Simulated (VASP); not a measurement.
Method: PBE GGA, VASP's PBE PAW potentials (set 64) (plane waves; VASP).

A VASP calculation is set up with these files.

POSCAR:
```
ZnSe
1.0
  0.0000000000   2.5497412550   2.5497412550
  2.5497412550   0.0000000000   2.5497412550
  2.5497412550   2.5497412550   0.0000000000
Zn Se
1 1
direct
  0.0000000000   0.0000000000   1.0000000000
  0.2500000000   0.2500000000   0.2500000000
```

### KPOINTS
```
Automatic mesh
0
Gamma
9 9 9
0 0 0
```

### INCAR
```
# general
SYSTEM  = ZnSe
PREC    = Accurate
ENCUT   = 500
LREAL   = F
LASPH   = T

# electronic loop
EDIFF   = 1E-6
NELM    = 100
ALGO    = Normal
LMAXMIX = 4

# smearing
ISMEAR  = 0
SIGMA   = 0.05

# functional
GGA     = PE

# ions
IBRION  = 2
NSW     = 40
ISIF    = 3
EDIFFG  = -0.02
PSTRESS = 450

# output
LWAVE   = F
LCHARG  = F
```

POTCAR, in this order: Zn Se (PBE.64 set). Program: vasp_std.

Output of the run:

**OSZICAR**
```
       N       E                     dE             d eps       ncg     rms          rms(c)
DAV:   1     0.927671618846E+02    0.92767E+02   -0.92978E+03   910   0.170E+03
DAV:   2     0.442895205604E+00   -0.92324E+02   -0.87337E+02   965   0.289E+02
DAV:   3    -0.491864960670E+01   -0.53615E+01   -0.53401E+01  1130   0.727E+01
DAV:   4    -0.496172664548E+01   -0.43077E-01   -0.43069E-01  1010   0.682E+00
DAV:   5    -0.496192146993E+01   -0.19482E-03   -0.19482E-03  1090   0.458E-01    0.949E+00
DAV:   6    -0.463916096242E+01    0.32276E+00   -0.81586E-01  1128   0.371E+01    0.663E+00
DAV:   7    -0.460798646772E+01    0.31174E-01   -0.34052E-01   995   0.673E+00    0.254E+00
DAV:   8    -0.460677451034E+01    0.12120E-02   -0.72478E-03  1349   0.189E+00    0.626E-01
DAV:   9    -0.460626923923E+01    0.50527E-03   -0.22102E-03   985   0.525E-01    0.676E-02
DAV:  10    -0.460629507426E+01   -0.25835E-04   -0.32294E-04  1199   0.268E-01    0.425E-02
DAV:  11    -0.460631522830E+01   -0.20154E-04   -0.40917E-05   980   0.783E-02    0.135E-02
DAV:  12    -0.460631724102E+01   -0.20127E-05   -0.26108E-06  1069   0.168E-02    0.338E-03
DAV:  13    -0.460631718183E+01    0.59194E-07   -0.27885E-07   520   0.137E-02
   1 F= 0.47051959E+01 E0= 0.47051959E+01  d E =0.470520E+01
```

OUTCAR:
```
------------------------ aborting loop because EDIFF is reached ----------------------------------------
  FORCE on cell =-STRESS in cart. coord.  units (eV):
  Direction    XX          YY          ZZ          XY          YZ          ZX
  --------------------------------------------------------------------------------------
  Total        9.2906700      9.2906700      9.2906700      0.0000000      0.0000000      0.0000000
  in kB      448.9927104    448.9927104    448.9927104      0.0000000      0.0000000      0.0000000
  external PRESSURE =      -1.0072896 kB  Pullay stress =     450.0000000 kB
  volume of cell :       33.15
      direct lattice vectors                 reciprocal lattice vectors
     0.000000000  2.549741255  2.549741255    -0.196098329  0.196098329  0.196098329
     2.549741255  0.000000000  2.549741255     0.196098329 -0.196098329  0.196098329
     2.549741255  2.549741255  0.000000000     0.196098329  0.196098329 -0.196098329
  FREE ENERGIE OF THE ION-ELECTRON SYSTEM (eV)
  ---------------------------------------------------
  free  energy   TOTEN  =        -4.6063171818 eV

  energy  without entropy=       -4.6063171818  energy(sigma->0) =       -4.60631718
  enthalpy is  TOTEN    =         4.7051959449 eV   P V=        9.3115131267

 reached required accuracy - stopping structural energy minimisation
```
(Selected blocks of OUTCAR.)

OUTCAR:
```
 val. band max:        4.9230343279   @ k =   0.0000   0.0000   0.0000

 cond. band min:       7.0484866392   @ k =   0.4444   0.4444   0.0000


 Fermi energy:         5.1387430227

 k-point     1 :       0.0000    0.0000    0.0000
  band No.  band energies     occupation
      1     -10.9557      2.00000
      2      -3.3582      2.00000
      3      -3.3582      2.00000
      4      -3.3582      2.00000
      5      -2.6388      2.00000
      6      -2.6388      2.00000
      7       4.9230      2.00000
      8       4.9230      2.00000
      9       4.9230      2.00000
     10       7.6360      0.00000
     11      10.4215      0.00000
     12      10.4215      0.00000
     13      10.4215      0.00000

 k-point     2 :       0.1111    0.0000    0.0000
  band No.  band energies     occupation
      1     -10.8189      2.00000
      2      -3.3757      2.00000
      3      -3.3342      2.00000
      4      -3.3342      2.00000
      5      -2.6424      2.00000
      6      -2.6424      2.00000
      7       3.5695      2.00000
      8       4.7017      2.00000
      9       4.7017      2.00000
     10       8.3619      0.00000
     11      10.6743      0.00000
     12      10.7421      0.00000
     13      10.7421      0.00000

 k-point     3 :       0.2222    0.0000    0.0000
  band No.  band energies     occupation
      1     -10.4415      2.00000
      2      -3.3955      2.00000
      3      -3.2783      2.00000
      4      -3.2783      2.00000
      5      -2.6437      2.00000
      6      -2.6437      2.00000
      7       1.4243      2.00000
      8       4.2250      2.00000
      9       4.2250      2.00000
     10       8.4531      0.00000
     11      11.2429      0.00000
     12      11.2429      0.00000
     13      12.0815      0.00000

 k-point     4 :       0.3333    0.0000    0.0000
  band No.  band energies     occupation
      1      -9.9404      2.00000
      2      -3.3209      2.00000
      3      -3.2271      2.00000
...
```

The compound is ZnSe in the zinc blende structure. It was relaxed first under an external pressure of 45 GPa. Real ZnSe turns to a metallic rocksalt-type phase well below this pressure, so the run describes a hypothetical compressed zinc blende crystal, which the relaxation keeps by symmetry.
